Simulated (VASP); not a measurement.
# From one sheet to two: GeS monolayer

What are the lattice, gap and band positions of GeS monolayer, and what does a second sheet change?

Calculated with VASP 6.6.1; optB86b-vdW; plane waves and PAW (Ge, S), in the first sound run; inputs show where later runs differ.

## Step 1: Set-up

The cell holds 4 atoms: 2 Ge and 2 S. Cell: a = 4.470 Å, b = 3.670 Å, c = 22.000 Å, α = 90.0°, β = 90.0°, γ = 90.0°. Vacuum lies along c.

Coordinates:

```xyz
4
Lattice="4.4700 0.0000 0.0000 0.0000 3.6700 0.0000 0.0000 0.0000 22.0000" Properties=species:S:1:pos:R:3
Ge    0.5364    0.0000   12.3000
Ge    2.7714    1.8350    9.7000
S     2.2350    1.8350   12.1000
S     0.0000    0.0000    9.9000
```

## Step 2: Relaxing the monolayer

The sheet's cell relaxes in its plane with the atoms, while the vacuum is kept.

INCAR

```
SYSTEM = GeS
PREC = Normal
ENCUT = 350
EDIFF = 1E-06
NELM = 120
ISMEAR = 0
SIGMA = 0.03
LREAL = .FALSE.
ALGO = Normal
GGA = MK
AGGAC = 0
LUSE_VDW = .TRUE.
PARAM1 = 0.1234
PARAM2 = 1
LASPH = .TRUE.
NBANDS = 16
LORBIT = 11
LWAVE = .FALSE.
LCHARG = .FALSE.
KPAR = 4
IBRION = 2
NSW = 50
ISIF = 3
EDIFFG = -0.015
POTIM = 0.4
IDIPOL = 3
LDIPOL = .TRUE.
DIPOL = 0.5 0.5 0.5
LATTICE_CONSTRAINTS = .TRUE. .TRUE. .FALSE.
```

POSCAR

```
GeS
1.0
    4.4700000000      0.0000000000      0.0000000000
    0.0000000000      3.6700000000      0.0000000000
    0.0000000000      0.0000000000     22.0000000000
Ge S
2 2
Direct
    0.1200000000      0.0000000000      0.5590909091
    0.6200000000      0.5000000000      0.4409090909
    0.5000000000      0.5000000000      0.5500000000
    0.0000000000      0.0000000000      0.4500000000
```

KPOINTS

```
Automatic mesh
0
Gamma
7 8 1
0 0 0
```

Potentials, in the order of the species: Ge and S (PBE family, release 64).

Launch:

```console
$ mpirun -np 4 vasp_std
```

Log:

```text
[banner, memory and clock lines left out]
running    4 mpi-ranks, on    1 nodes
 distrk:  each k-point on    1 cores,    4 groups
 distr:  one band on    1 cores,    1 groups

 POSCAR found type information on POSCAR GeS
 POSCAR found :  2 types and       4 ions
|                                                                             |
|               ----> ADVICE to this user running VASP <----                  |
|                                                                             |
|     You have switched on vdW-DFT.                                           |
|     This routine was written and supplied by Jiri Klimes. We recommend      |
|     that you carefully read and cite the following publications:            |
|       J. Klimes, D.R. Bowler, A. Michelides                                 |
|          J. Phys.: Cond Matt. 22 022201 (2010)                              |
|       J. Klimes, D.R. Bowler, A. Michelides                                 |
|          Phys. Rev. B. 83, 195131 (2011)                                    |
|     and references therein.                                                 |
|                                                                             |

|                                                                             |
|               ----> ADVICE to this user running VASP <----                  |
|                                                                             |
|     You enforced a specific xc type in the INCAR file but a different       |
|     [... a line on the potential file left out ...]
|     I HOPE YOU KNOW WHAT YOU ARE DOING!                                     |
|                                                                             |

 LDA part: xc-table for (Slater+PW92), standard interpolation
 POSCAR, INCAR and KPOINTS ok, starting setup
 FFT: planning ... GRIDC
 FFT: planning ... GRID_SOFT
 FFT: planning ... GRID
 WAVECAR not read
 entering main loop
       N       E                     dE             d eps       ncg     rms          rms(c)
DAV:   1     0.126765502822E+03    0.12677E+03   -0.50667E+03   640   0.635E+02
DAV:   2     0.675169529430E+01   -0.12001E+03   -0.11316E+03   952   0.134E+02
DAV:   3    -0.126111753206E+02   -0.19363E+02   -0.19180E+02   880   0.642E+01
DAV:   4    -0.131704563302E+02   -0.55928E+00   -0.55617E+00   864   0.136E+01
DAV:   5    -0.131850565159E+02   -0.14600E-01   -0.14568E-01   848   0.215E+00    0.799E+00
DAV:   6    -0.126494627640E+02    0.53559E+00   -0.13730E+00   800   0.569E+00    0.544E+00
DAV:   7    -0.126446389630E+02    0.48238E-02   -0.29728E-01   896   0.272E+00    0.156E+00
DAV:   8    -0.126357345555E+02    0.89044E-02   -0.35312E-02   936   0.977E-01    0.247E-01
DAV:   9    -0.126331637317E+02    0.25708E-02   -0.62851E-03   928   0.444E-01    0.972E-02
DAV:  10    -0.126309929814E+02    0.21708E-02   -0.12749E-03   920   0.165E-01    0.549E-02
DAV:  11    -0.126296572446E+02    0.13357E-02   -0.46751E-04   928   0.915E-02    0.321E-02
DAV:  12    -0.126287966939E+02    0.86055E-03   -0.28709E-04   864   0.822E-02    0.194E-02
DAV:  13    -0.126286006322E+02    0.19606E-03   -0.12141E-04   728   0.640E-02    0.117E-02
DAV:  14    -0.126285379962E+02    0.62636E-04   -0.13596E-04   656   0.888E-02    0.100E-02
DAV:  15    -0.126286058132E+02   -0.67817E-04   -0.73675E-05   664   0.486E-02    0.313E-03
DAV:  16    -0.126286871447E+02   -0.81331E-04   -0.20332E-05   816   0.194E-02    0.122E-03
DAV:  17    -0.126287350532E+02   -0.47908E-04   -0.38333E-06   776   0.851E-03    0.127E-03
DAV:  18    -0.126287518172E+02   -0.16764E-04   -0.18458E-06   688   0.611E-03    0.341E-04
DAV:  19    -0.126287552830E+02   -0.34658E-05   -0.72733E-07   728   0.366E-03    0.248E-04
DAV:  20    -0.126287552805E+02    0.25466E-08   -0.21591E-07   512   0.209E-03
   1 F= -.12628755E+02 E0= -.12628755E+02  d E =-.126288E+02
 curvature:   0.00 expect dE= 0.000E+00 dE for cont linesearch  0.000E+00
 trial: gam= 0.00000 g(F)=  0.105E-01 g(S)=  0.285E-01 ort = 0.000E+00 (trialstep = 0.100E+01)
 search vector abs. value=  0.390E-01
 bond charge predicted
       N       E                     dE             d eps       ncg     rms          rms(c)
DAV:   1    -0.126836771191E+02   -0.54922E-01   -0.12440E+00   792   0.611E+00    0.133E+00
DAV:   2    -0.126545355580E+02    0.29142E-01   -0.11294E-01   768   0.184E+00    0.533E-01
DAV:   3    -0.126507483946E+02    0.37872E-02   -0.16353E-02   904   0.684E-01    0.228E-01
DAV:   4    -0.126499946213E+02    0.75377E-03   -0.10240E-03   736   0.191E-01    0.111E-01
DAV:   5    -0.126498557174E+02    0.13890E-03   -0.44708E-04   832   0.115E-01    0.495E-02
DAV:   6    -0.126498789312E+02   -0.23214E-04   -0.25691E-05   872   0.304E-02    0.241E-02
DAV:   7    -0.126498887440E+02   -0.98128E-05   -0.32672E-05   840   0.319E-02    0.831E-03
DAV:   8    -0.126498922059E+02   -0.34619E-05   -0.31109E-06   888   0.962E-03    0.265E-03
DAV:   9    -0.126498936338E+02   -0.14279E-05   -0.22249E-07   688   0.256E-03    0.155E-03
DAV:  10    -0.126498957357E+02   -0.21019E-05   -0.50135E-07   688   0.290E-03    0.433E-04
DAV:  11    -0.126498963475E+02   -0.61183E-06   -0.51984E-08   736   0.122E-03
   2 F= -.12649896E+02 E0= -.12649896E+02  d E =-.211411E-01
[... from here on, the cycles between the ionic steps are left out ...]
   3 F= -.12649982E+02 E0= -.12649982E+02  d E =-.212264E-01
   4 F= -.12651475E+02 E0= -.12651475E+02  d E =-.149336E-02
   5 F= -.12653794E+02 E0= -.12653794E+02  d E =-.381207E-02
   6 F= -.12653896E+02 E0= -.12653896E+02  d E =-.391382E-02
   7 F= -.12655264E+02 E0= -.12655264E+02  d E =-.136799E-02
   8 F= -.12657697E+02 E0= -.12657697E+02  d E =-.380121E-02
   9 F= -.12657930E+02 E0= -.12657930E+02  d E =-.403438E-02
  10 F= -.12658350E+02 E0= -.12658350E+02  d E =-.420543E-03
  11 F= -.12658393E+02 E0= -.12658393E+02  d E =-.463153E-03
  12 F= -.12658507E+02 E0= -.12658507E+02  d E =-.113831E-03
  13 F= -.12658566E+02 E0= -.12658566E+02  d E =-.172823E-03
  14 F= -.12658863E+02 E0= -.12658863E+02  d E =-.297211E-03
 ZBRENT: can't locate minimum, use default step
 trial-energy change:   -0.000297  1 .order   -0.000294   -0.000326   -0.000262
 step:   7.9729(harm= 10.1802)  dis= 0.01524  next Energy=   -12.659398 (dE=-0.832E-03)
 bond charge predicted
       N       E                     dE             d eps       ncg     rms          rms(c)
DAV:   1    -0.126577698037E+02    0.10932E-02   -0.48714E-01   648   0.362E+00    0.357E-01
DAV:   2    -0.126596555020E+02   -0.18857E-02   -0.25500E-02   864   0.951E-01    0.166E-01
DAV:   3    -0.126594709995E+02    0.18450E-03   -0.46474E-04   896   0.147E-01    0.127E-01
DAV:   4    -0.126593853082E+02    0.85691E-04   -0.58368E-04   864   0.136E-01    0.347E-02
DAV:   5    -0.126593949876E+02   -0.96794E-05   -0.97889E-05   696   0.603E-02    0.186E-02
DAV:   6    -0.126593960083E+02   -0.10207E-05   -0.47421E-06   824   0.134E-02    0.138E-02
DAV:   7    -0.126593960630E+02   -0.54728E-07   -0.25845E-06   704   0.950E-03
  15 F= -.12659396E+02 E0= -.12659396E+02  d E =-.830155E-03
 curvature: -15.39 expect dE=-0.422E-03 dE for cont linesearch -0.592E-04
 trial: gam=-0.18849 g(F)=  0.115E-04 g(S)=  0.159E-04 ort = 0.453E-04 (trialstep = 0.319E+01)
 search vector abs. value=  0.293E-04
 reached required accuracy - stopping structural energy minimisation
```

Wall time 5.6 min (4 MPI ranks of AMD EPYC 9R45, shared host); peak memory 1.7 GiB; 22 min of CPU time.

The logs omit lines about the potential files and the build; timing stands in the text.

From OUTCAR (step 2):

```text
ion  position               nearest neighbor table
   1  0.120  0.000  0.559-   4 2.46   3 2.51   3 2.51
   2  0.620  0.500  0.441-   3 2.46   4 2.51   4 2.51
   3  0.500  0.500  0.550-   2 2.46   1 2.51   1 2.51
   4  0.000  0.000  0.450-   1 2.46   2 2.51   2 2.51

  LATTYP: Found a simple orthorhombic cell.
 ALAT       =     3.6700000000
 B/A-ratio  =     1.2179836512
 C/A-ratio  =     5.9945504087

 Subroutine GETGRP returns: Found  4 space group operations
 (whereof  2 operations were pure point group operations)

The static configuration has the point symmetry C_1h.
 The point group associated with its full space group is C_2v.

 Found     20 irreducible k-points:

   k-points           NKPTS =     20   k-points in BZ     NKDIM =     20   number of bands    NBANDS=     16

   dimension x,y,z NGX =    20 NGY =   18 NGZ =  108
   dimension x,y,z NGXF=    40 NGYF=   36 NGZF=  216

   ENCUT  =  350.0 eV  25.72 Ry    5.07 a.u.   6.82  5.60 33.56*2*pi/ulx,y,z

   NELECT =      20.0000    total number of electrons

 k-points in reciprocal lattice and weights: Automatic mesh
   0.00000000  0.00000000  0.00000000       0.018
   0.14285714  0.00000000  0.00000000       0.036
   0.28571429  0.00000000  0.00000000       0.036
   0.42857143  0.00000000  0.00000000       0.036
   0.00000000  0.12500000  0.00000000       0.036
   0.14285714  0.12500000  0.00000000       0.071
   0.28571429  0.12500000  0.00000000       0.071
   0.42857143  0.12500000  0.00000000       0.071
   0.00000000  0.25000000  0.00000000       0.036
[...]
0.28571429  0.50000000  0.00000000       0.036
   0.42857143  0.50000000  0.00000000       0.036

 dipolmoment           0.000000      0.000000      0.000000 electrons x Angstroem

 average (electrostatic) potential at core
       1 -39.2760       2 -39.2760       3 -94.0072       4 -94.0072

 E-fermi :  -2.7017

 k-point     1 :       0.0000    0.0000    0.0000
  band No.  band energies     occupation
    ...
      6      -6.3636      2.00000
      7      -5.9433      2.00000
      8      -4.5488      2.00000
      9      -4.4821      2.00000
     10      -2.9492      2.00000
     11      -1.2651      0.00000
     12       0.2232      0.00000
     13       0.8353      0.00000
     14       1.0731      0.00000
     15       1.6875      0.00000
    ...

 k-point     2 :       0.1429    0.0000    0.0000
  band No.  band energies     occupation
    ...
      6      -5.9864      2.00000
      7      -5.8292      2.00000
      8      -4.4611      2.00000
      9      -4.0266      2.00000
     10      -3.1901      2.00000
     11      -1.0803      0.00000
     12       0.3793      0.00000
     13       0.3869      0.00000
     14       1.1978      0.00000
     15       1.2292      0.00000
    ...

 k-point     3 :       0.2857    0.0000    0.0000
  band No.  band energies     occupation
    ...
      6      -5.5099      2.00000
      7      -5.2608      2.00000
      8      -4.4688      2.00000
      9      -3.6778      2.00000
     10      -3.0965      2.00000
     11      -0.5948      0.00000
     12      -0.5924      0.00000
     13       0.4667      0.00000
     14       0.5192      0.00000
     15       1.5892      0.00000
    ...

Total vdW correction in eV:      3.5146458

  Total        0.0334523      0.0229190      0.0060109      0.0000000      0.0000000      0.0000000
  in kB        0.1550918      0.1062574      0.0278680      0.0000000      0.0000000      0.0000000
  external PRESSURE =       0.0964057 kB  Pullay stress =       0.0000000 kB

  energy-cutoff  :      350.00
  volume of cell :      345.58
      direct lattice vectors                 reciprocal lattice vectors
     4.209879264  0.000000000  0.000000000     0.237536503  0.000000000  0.000000000
     0.000000000  3.731256688  0.000000000     0.000000000  0.268006220  0.000000000
     0.000000000  0.000000000 22.000000000     0.000000000  0.000000000  0.045454545

 POSITION                                       TOTAL-FORCE (eV/Angst)
 -----------------------------------------------------------------------------------
      0.47328      0.00000     12.28498        -0.002286      0.000000     -0.001047
      2.57822      1.86563      9.71502        -0.002286      0.000000      0.001047
      2.13684      1.86563     12.09265         0.002286      0.000000      0.011744
      0.03190      0.00000      9.90735         0.002286      0.000000     -0.011744
 -----------------------------------------------------------------------------------
    total drift:                                0.001428     -0.000000     -0.000002

  FREE ENERGIE OF THE ION-ELECTRON SYSTEM (eV)
  ---------------------------------------------------
  free  energy   TOTEN  =       -12.6593960630 eV

  energy  without entropy=      -12.6593960630  energy(sigma->0) =      -12.65939606

Total vdW correction in eV:      3.5146669

 reached required accuracy - stopping structural energy minimisation

 vacuum level on the upper side and lower side of the slab         1.724         1.724

 total charge
# of ion       s       p       d       tot
------------------------------------------
    1        1.330   0.774   0.064   2.169
    2        1.330   0.774   0.064   2.169
    3        1.355   2.337   0.000   3.693
    4        1.355   2.337   0.000   3.693
--------------------------------------------------
tot          5.371   6.223   0.128  11.723

[... 3 further parts left out ...]
```

CONTCAR:

```
GeS
   1.00000000000000
     4.2098792637139431    0.0000000000000000    0.0000000000000000
     0.0000000000000000    3.7312566877901845    0.0000000000000000
     0.0000000000000000    0.0000000000000000   22.0000000000000000
  Ge              S
     2     2
Direct
     0.1124215702315470    0.0000000000000000    0.5584081553137663
     0.6124215702315473    0.5000000000000000    0.4415918446862336
     0.5075784297684502    0.5000000000000000    0.5496659840442435
     0.0075784297684504    0.0000000000000000    0.4503340159557566
```

The gap is read on the k-mesh alone, so it is an upper bound where the band edges lie off the mesh. The PAW data sets were made with PBE, which is usual practice but a small mismatch for other functionals. The data set Ge keeps the semicore shell frozen, which is cheaper and a little less accurate. The run keeps the 4 symmetry operations of its start, so it cannot find a distortion of lower symmetry.

Relaxation path:

| step | energy less that of the first step (eV) | largest force (eV/Å) | pressure (GPa) | volume (Å³) |
| --- | --- | --- | --- | --- |
| 1 | 0.0000 | 0.2768 | -0.49 | 360.91 |
| 2 | -0.0211 | 0.0999 | -0.06 | 352.74 |
| 3 | -0.0212 | 0.1016 | -0.03 | 352.22 |
| 4 | -0.0227 | 0.0748 | -0.02 | 352.22 |
| 5 | -0.0250 | 0.0546 | 0.01 | 352.21 |
| 6 | -0.0251 | 0.0688 | 0.02 | 352.20 |
| 7 | -0.0265 | 0.0540 | 0.01 | 351.46 |
| 8 | -0.0289 | 0.0320 | -0.01 | 349.17 |
| 9 | -0.0292 | 0.0356 | -0.01 | 348.10 |
| 10 | -0.0296 | 0.0253 | -0.02 | 347.35 |
| 11 | -0.0296 | 0.0292 | -0.02 | 347.04 |
| 12 | -0.0298 | 0.0289 | 0.05 | 345.30 |
| 13 | -0.0298 | 0.0237 | 0.02 | 345.95 |
| 14 | -0.0301 | 0.0206 | 0.02 | 345.86 |
| 15 | -0.0306 | 0.0120 | 0.01 | 345.58 |

| cell as run | before | after | change |
| --- | --- | --- | --- |
| a (Å) | 4.470 | 4.210 | -5.8 % |
| b (Å) | 3.670 | 3.731 | +1.7 % |

The atoms that moved most (Å, along periodic axes as changes of fractional coordinates times the final cell, across vacuum about the mean position):

| atom | dx | dy | dz | length |
| --- | --- | --- | --- | --- |
| Ge2 | -0.032 | 0.000 | 0.015 | 0.035 |
| Ge1 | -0.032 | 0.000 | -0.015 | 0.035 |
| S3 | 0.032 | 0.000 | -0.007 | 0.033 |
| S4 | 0.032 | 0.000 | 0.007 | 0.033 |

The relaxed structure:

```
Ge S
1.0
     4.20988    0.00000    0.00000
     0.00000    3.73126    0.00000
     0.00000    0.00000   22.00000
Ge S
2 2
Direct
  0.11242 0.00000 0.55841
  0.61242 0.50000 0.44159
  0.50758 0.50000 0.54967
  0.00758 0.00000 0.45033
```

Numbers from this step:

```
electronic cycles              : 115
electrons                      : 20
free energy (TOTEN)            : -12.66 eV
Fermi energy                   : -2.702 eV
metallic                       : no
dipole moment                  : 0, 0, 0 e·Å
gap on the k-mesh              : 1.589 eV
least direct gap on the k-mesh : 1.684 eV
```

The run ended after 15 ionic steps, 0.031 eV below its first step, once forces and stress met EDIFFG = -0.015.

(Part 1 of 7 ends here.)

[Lines on the potential files, build, host, timing and source positions are cut from VASP's logs without a mark.]

[Logs are printed without paths, hosts, clocks, repeated set-up lines and the standing remarks that a program may print on its own settings, such as how far it seeks lower states.]

[Hosts, paths, dates, database ids (printed as entryN), source tags and the programs' standing remarks are cut or masked in the printed files.]

[Runs that stopped without an error message from VASP are left out.]

[In band tables of VASP the shares of atoms and orbitals are scaled to a sum of 1 inside the atoms' spheres.]
